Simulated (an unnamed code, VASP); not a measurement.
## Hf2CS2 (Hf2CS2 MXene, 1 layer): VASP beside the unnamed code

One calculation is typed for both programs; each brings its own data sets. How far apart do they land? Of the first pair: The structure shown is the start of the unnamed-code relaxation below; VASP solves that cell, so the two are compared at the walk's first step.

Main program and level: unnamed code; plane waves, with VASP 6.6.1 beside it; PBE.

## 1. Starting point

The cell holds 5 atoms: 2 S, 2 Hf and 1 C. Cell: a = 3.289 Å, b = 3.289 Å, c = 21.220 Å, α = 90.0°, β = 90.0°, γ = 120.0°. Vacuum lies along c.

## 2. The unnamed code: relaxation, PBE

The unnamed code runs on its default PAW (the set named soft_2) files.

The two programs are compared at the cell with which this relaxation starts, whose forces are those of its first step.

File input.yaml:

```yaml
crystal:
  lattice:
    - [3.289, 0.0, 0.0]
    - [-1.6445, 2.848357553, 0.0]
    - [0.0, 0.0, 21.2202985305]
  atoms:
    - { symbol: S, position: [0.3333333333, 0.6666666667, 0.3534351785] }
    - { symbol: Hf, position: [0.6666666667, 0.3333333333, 0.4388438493] }
    - { symbol: C, position: [0.0, 0.0, 0.5] }
    - { symbol: Hf, position: [0.3333333333, 0.6666666667, 0.5611561507] }
    - { symbol: S, position: [0.6666666667, 0.3333333333, 0.6465648215] }
kpoints:
  mp_grid: { grid: [12, 12, 1] }
hamiltonian:
  xc: pbe
scf:
  occupations: { method: fermi_dirac, width: 0.05 }
  convergence: { dr2_threshold: 1.0e-08 }
efield:
  axis: 3
  dipole_correction: true
  ramp_position: 0.97
  ramp_width: 0.04
relax:
  f_tol: 0.01
  cell: { fix: [c, alpha, beta] }
output:
  write_potential: true
  write_density: true
  volumetric_format: npy
```

On the command line:

```sh
> dft run input.yaml --threads 2 --pin off --max-ram 4096MiB --backend cpu --events-out ev --progress --plain --runs-dir out
```

Numbers of over 12 decimals in the logs are rounded to 6 here.

The log of the run:

```text
Warning: relax.cell: scf.convergence.dr2_threshold = 1e-8 eV is looser than the 5e-10 eV advised for a relaxation that steers and ends on the stress (1e-10 eV for each atom of the cell: 5). What an SCF threshold leaves in a stress goes as its square root, and in the free energy as the threshold itself, and one threshold admits the most on a small cell: [figures from the program's tests cut] Set scf.convergence.dr2_threshold to 5e-10 eV or tighter. The threshold is an SCF's pass mark: one that does not reach it within its budget of iterations ends unconverged, or closes short of it on a stop that the run arms, and scf.convergence.dr2_threshold's page says what that costs each kind of run
Engine: dft, aarch64-unknown-linux-gnu
Pseudopotentials: kind: paw
Pseudopotential: S, paw, valence charge 6, recommended cutoff 420 eV (normal), S.paw
Pseudopotential: Hf, paw, valence charge 26, recommended cutoff 420 eV (normal), Hf.paw
Pseudopotential: C, paw, valence charge 4, recommended cutoff 420 eV (normal), C.paw
Functional definition: PBE
  parameter kappa = 0.804
  parameter beta = 0.066725
  exchange = pbe_x(kappa = kappa, mu = beta*pi^2/3)
  correlation = pbe_c(beta = beta)
Crystal: 5 atoms, lattice volume = 198.797 Å³
Basis set: ecut = 420 eV, 3983 PW (Γ), exchange–correlation on 48×48×288 points (8 copies of the dense FFT grid, shifted against one another)
Bands: 41, of which v1, the nominal top of the filled ones, is band 34 counted from 1 (33 counted from 0)
Symmetry: 6 space group operations
k-points: 19 of 144 (time reversal used)
Non-local potential: S, projectors of the file, l = 0: 2, l = 1: 2, l = 2: 2
Non-local potential: Hf, projectors of the file, l = 0: 3, l = 1: 2, l = 2: 2, l = 3: 3
Non-local potential: C, projectors of the file, l = 0: 2, l = 1: 2, l = 2: 1
PAW form: soft (Blöchl's): semilocal exchange-correlation on the pseudo side does not see the compensation charge
PAW one-centre angular grid: S, 110 points (default); XC on 64 Gauss nodes
PAW one-centre angular grid: Hf, 590 points (default); XC on 64 Gauss nodes
PAW one-centre angular grid: C, 110 points (default); XC on 64 Gauss nodes
Initial density: superposition of atomic densities (neutral atoms: chi_scale 0, normalization atom), corrected by the library's trained network
Initial wavefunctions: pseudopotential atomic-orbital guess
Functional: x = pbe(κ = 0.804, μ = 0.219515), c = pbe(β = 0.066725)
SCF iter   1: F=—  HF=-33503.231129 eV  |F-HF|=—  |Δ(HF+E_count)|=         —  Δρ=2.77e-3  dr2=4.64e-2  ethr=1.77e-3  p=0.001 e·Å  D=7.03e-4 V/Å  ΔV_dip=-0.01 eV  dr2_dipole=3.00e-5  V_vac-E_F(+/−)=6.02/6.04 eV  ⟨swp⟩=8.1  Hψ=3456  notcnv=0  defer=4
efield: sawtooth ramp at fractional position 0.9700 (set: `efield.ramp_position`, or a place that a band, a saddle search or an elastic batch's reference lends), width 0.0400; the density the first Hamiltonian is built on has a dipole p = 0.001 e·Å; the dipole correction subtracts the counter field D = 7.03e-4 V/Å, which shifts the + side's vacuum level by -0.01 eV against the − side's; the planar-averaged density in the ramp window peaks in size at 6.0e-5 e/Å³
preconditioner: auto → LDOS  [insulator: Δε(μ)=0.166 eV  Ē_g=16.152 eV  σ=0.050 eV  W_gap=0.51  n_scr=32 (ndim 8)  ℏωp=21.1 eV  f_vac=0.567  D(μ)=2.20/eV (n_scr^D=8)  ε∞_Penn≈2.7  β→1.0]
SCF iter   2: F=—  HF=-33503.233772 eV  |F-HF|=—  |Δ(HF+E_count)|=   2.64e-3  Δρ=1.96e-3  dr2=9.24e-3  ethr=6.83e-5  p=-0.000 e·Å  D=-3.93e-5 V/Å  ΔV_dip=0.00 eV  dr2_dipole=4.38e-7  V_vac-E_F(+/−)=6.11/6.11 eV  ⟨swp⟩=2.6  Hψ=1682  notcnv=0  defer=29
SCF iter   3: F=—  HF=-33503.232021 eV  |F-HF|=—  |Δ(HF+E_count)|=   1.75e-3  Δρ=6.87e-4  dr2=1.87e-3  ethr=1.36e-5  p=0.000 e·Å  D=6.34e-5 V/Å  ΔV_dip=-0.00 eV  dr2_dipole=1.08e-6  V_vac-E_F(+/−)=6.14/6.14 eV  ⟨swp⟩=2.4  Hψ=1472  notcnv=0  defer=29
SCF iter   4: F=—  HF=-33503.231611 eV  |F-HF|=—  |Δ(HF+E_count)|=   4.10e-4  Δρ=1.74e-4  dr2=1.25e-4  ethr=2.74e-6  p=0.000 e·Å  D=1.67e-5 V/Å  ΔV_dip=-0.00 eV  dr2_dipole=6.44e-8  V_vac-E_F(+/−)=6.12/6.12 eV  ⟨swp⟩=2.8  Hψ=1669  notcnv=0  defer=29
SCF iter   5: F=—  HF=-33503.231607 eV  |F-HF|=—  |Δ(HF+E_count)|=   3.82e-6  Δρ=4.27e-5  dr2=3.89e-6  ethr=1.83e-7  p=-0.000 e·Å  D=-1.83e-6 V/Å  ΔV_dip=0.00 eV  dr2_dipole=2.86e-12  V_vac-E_F(+/−)=6.13/6.13 eV  ⟨swp⟩=2.0  Hψ=1335  notcnv=0  defer=29
SCF iter   6: F=—  HF=-33503.231628 eV  |F-HF|=—  |Δ(HF+E_count)|=   2.06e-5  Δρ=1.76e-5  dr2=4.84e-7  ethr=5.72e-9  p=-0.000 e·Å  D=-1.04e-6 V/Å  ΔV_dip=0.00 eV  dr2_dipole=3.15e-10  V_vac-E_F(+/−)=6.13/6.13 eV  ⟨swp⟩=2.7  Hψ=1611  notcnv=0  defer=29
[...]
preconditioner: auto → LDOS  [insulator: Δε(μ)=0.219 eV  Ē_g=16.246 eV  σ=0.050 eV  W_gap=0.75  n_scr=44 (ndim 8)  ℏωp=20.2 eV  f_vac=0.591  D(μ)=0.50/eV (n_scr^D=4)  ε∞_Penn≈2.5  β→1.0]
SCF iter   2: F=—  HF=-33503.876059 eV  |F-HF|=—  |Δ(HF+E_count)|=   7.89e-5  Δρ=2.20e-4  dr2=6.73e-4  ethr=2.93e-7  p=-0.000 e·Å  D=-8.96e-7 V/Å  ΔV_dip=0.00 eV  dr2_dipole=2.73e-10  V_vac-E_F(+/−)=6.22/6.22 eV  ⟨swp⟩=2.9  Hψ=1342  notcnv=0  recentre
[...]
Initial wavefunctions: pseudopotential atomic-orbital guess (no wavefunctions were taken with the density)
iter 1 solved again at ethr=1.31e-6 eV; its pass at ethr=3.10e-3 eV (dr2=8.88e-4 eV) is discarded
SCF iter   1: F=—  HF=-33503.881919 eV  |F-HF|=—  |Δ(HF+E_count)|=         —  Δρ=1.54e-4  dr2=1.09e-5  ethr=1.31e-6  p=0.000 e·Å  D=1.83e-7 V/Å  ΔV_dip=-0.00 eV  dr2_dipole=1.07e-13  V_vac-E_F(+/−)=6.21/6.21 eV  ⟨swp⟩=3.6  Hψ=5609  notcnv=0
efield: sawtooth ramp at fractional position 0.9700 (set: `efield.ramp_position`, or a place that a band, a saddle search or an elastic batch's reference lends), width 0.0400; the density the first Hamiltonian is built on has a dipole p = 0.000 e·Å; the dipole correction subtracts the counter field D = 1.83e-7 V/Å, which shifts the + side's vacuum level by -0.00 eV against the − side's; the planar-averaged density in the ramp window peaks in size at 1.6e-7 e/Å³
preconditioner: auto → LDOS  [insulator: Δε(μ)=0.220 eV  Ē_g=16.246 eV  σ=0.050 eV  W_gap=0.76  n_scr=44 (ndim 8)  ℏωp=20.2 eV  f_vac=0.591  D(μ)=0.50/eV (n_scr^D=4)  ε∞_Penn≈2.5  β→1.0]
SCF iter   2: F=—  HF=-33503.881861 eV  |F-HF|=—  |Δ(HF+E_count)|=   5.82e-5  Δρ=1.10e-4  dr2=3.56e-5  ethr=1.60e-8  p=-0.000 e·Å  D=-7.80e-7 V/Å  ΔV_dip=0.00 eV  dr2_dipole=3.74e-11  V_vac-E_F(+/−)=6.21/6.21 eV  ⟨swp⟩=3.0  Hψ=1900  notcnv=0
SCF iter   3: F=—  HF=-33503.881836 eV  |F-HF|=—  |Δ(HF+E_count)|=   2.44e-5  Δρ=3.29e-5  dr2=4.06e-6  ethr=1.60e-8  p=-0.000 e·Å  D=-1.91e-7 V/Å  ΔV_dip=0.00 eV  dr2_dipole=3.09e-12  V_vac-E_F(+/−)=6.21/6.21 eV  ⟨swp⟩=2.9  Hψ=1792  notcnv=0
SCF iter   4: F=—  HF=-33503.881821 eV  |F-HF|=—  |Δ(HF+E_count)|=   1.56e-5  Δρ=9.19e-6  dr2=2.24e-7  ethr=5.97e-9  p=0.000 e·Å  D=2.43e-7 V/Å  ΔV_dip=-0.00 eV  dr2_dipole=3.71e-12  V_vac-E_F(+/−)=6.21/6.21 eV  ⟨swp⟩=2.4  Hψ=1168  notcnv=0
SCF iter   5: F=-33503.881820 eV  HF=-33503.881820 eV  |F-HF|=1.34e-9  |Δ(HF+E_count)|=   9.81e-8  Δρ=1.69e-6  dr2=6.86e-9  ethr=1.47e-11  p=0.000 e·Å  D=2.92e-8 V/Å  ΔV_dip=-0.00 eV  dr2_dipole=1.23e-13  V_vac-E_F(+/−)=6.21/6.21 eV  ⟨swp⟩=10.8  Hψ=7100  notcnv=0
SCF 7 converged in 5 iterations: F = -33503.881820 eV  dr2 = 6.86e-9
relax step   7: F+E_penalty+E_count = -33503.88182044 eV  Δ(F+E_penalty+E_count) = -5.981e-3 eV  max|allowed force component| = 6.468e-3 eV/Å  Δτ_max = 0.0000 Å  P = +0.014 GPa  Ω = 217.122 Å³  fix = [c, alpha, beta]  reactions: c -0.025 GPa  stress off target by 3.31e-2 GPa on what of the cell is left free  SCF on the basis re-selected at this cell (its energy is not comparable with the rows above)  (5 SCF iters)
basis re-selected at this cell: Δ(F+E_penalty+E_count) = -5.981e-3 eV, ΔP = +0.024 GPa vs the last step (what re-selecting the basis moved, of the pressure what is left beyond the Pulay correction that the steps carried, after the strain that the cell walked since its last selection, with what the two solves' SCF thresholds leave and, on support functions, any second-order correction that the steps lacked; it is no m [...]
SCF converged after 5 iterations
Free energy (F): -33503.881820 eV
Harris-Foulkes:  -33503.881820 eV  (|F-HF|=1.34e-9)
Internal energy: -33503.877073 eV  (E = F + TS)
E sigma→0 (E₀):  -33503.879447 eV
Entropy (-TS):   -0.004747 eV (-0.949 meV/atom)
Fermi energy:    1.534889 eV
Dipole field:    D = 0.000000 V/Å  (p = 0.000001 e·Å, saw-weighted, corrected)
Work function:   Φ+ = 6.2069 eV   Φ− = 6.2069 eV
Levels:          The Fermi level and band energies are counted from a zero that moves with the ramp; work functions are not
--- Per-component energies (eV) ---
  E_band       = -937.084704
  E_kinetic    = 1143.979895
  E_local      = -85733.491820  (includes V_loc(G=0)·N_el)
  E_nonlocal   = -2404.068206
  E_hartree    = 41995.697963
  E_xc         = -842.358053
  E_vxc        = -766.869132  (∫ρ·V_xc dr)
  E_paw        = -15153.785017  (= ΣΔE_a)
  E_vpaw       = 2831.985746  (= ΣTr[D̂ρ^β])
  E_aug_tail   = 0.000007  (compensation charges beyond the density's cutoff)
  E_efield     = 0.000000  (sawtooth field / dipole correction)
  E_vefield    = -0.000007  (∫n·V_field dr)
  E_ewald      = 27490.148157
  E_smearing   = -0.004747  (= −TS)
  E_closure    = -0.000000  (closes the sum)
  Σ components = -33503.881820   (vs F -33503.881820, Δ=0.00e0)
--- Forces (eV/Å), atoms counted from 1 ---
  atom   1  S     -0.00000000     0.00000000     0.00646840
  atom   2  Hf     0.00000000    -0.00000000    -0.00130502
  atom   3  C     -0.00000000     0.00000000    -0.00000111
  atom   4  Hf     0.00000000     0.00000000     0.00130580
  atom   5  S      0.00000000    -0.00000000    -0.00646850
  max |Σ_I F_I| component: 4.24e-7 eV/Å
--- Stress (GPa, compression-positive) ---
        0.033077       0.000000       0.000000
        0.000000       0.033077       0.000000
        0.000000       0.000000      -0.024831
  P = ⅓ Tr σ = 0.0138 GPa (0.138 kbar)
--- Band table (eV; the first three rows and the last of 19) ---
  k-point 0: bands = [... 30 lower, 0.3059, 1.0237, 2.0356, 2.0356, 3.1886, 3.1886, 3.4968, 4.9996, ... 3 higher]
  k-point 1: bands = [... 30 lower, 0.2974, 1.2155, 1.3170, 1.6845, 3.0972, 3.5336, 3.7898, 4.9449, ... 3 higher]
  k-point 2: bands = [... 30 lower, 0.0722, 0.2406, 1.1741, 1.1946, 2.6156, 4.0365, 4.2952, 4.8778, ... 3 higher]
  k-point 18: bands = [... 30 lower, -0.8503, -0.5316, -0.4995, -0.4995, 4.4661, 4.4661, 4.5445, 6.2271, ... 3 higher]
--- Relaxed structure (6 steps of the walk, 5 accepted, 1 SCFs on fresh bases) ---
  F+E_penalty+E_count = -33503.88182044 eV   max|allowed force component| = 6.468e-3 eV/Å   (the final SCF, on the basis selected at the relaxed cell)
  cell:  # Å, volume = 217.1223 Å³
    - [3.437250, 0.0, 0]
    - [-1.718625, 2.976746, 0]
    - [0, 0, 21.2202985305]
  atoms:
    - { symbol: S, position: [0.333333, 0.666667, 0.364349] }
    - { symbol: Hf, position: [0.666667, 0.333333, 0.437624] }
    - { symbol: C, position: [0, 0, 0.500000] }
    - { symbol: Hf, position: [0.333333, 0.666667, 0.562376] }
    - { symbol: S, position: [0.666667, 0.333333, 0.635651] }
```

It took 91 s on 2 threads of Arm Neoverse N1, shared host; peak memory 0.51 GiB.

[end of part 1 of 2]

[Lines on the potential files, build, host, timing and source positions are cut from VASP's logs without a mark.]

[Logs are printed without paths, hosts, clocks, repeated set-up lines and the standing remarks that a program may print on its own settings, such as how far it seeks lower states.]

[Hosts, paths, dates, database ids (printed as entryN), source tags and the programs' standing remarks are cut or masked in the printed files.]

[VASP runs that did not converge can be left out without a line of their own.]
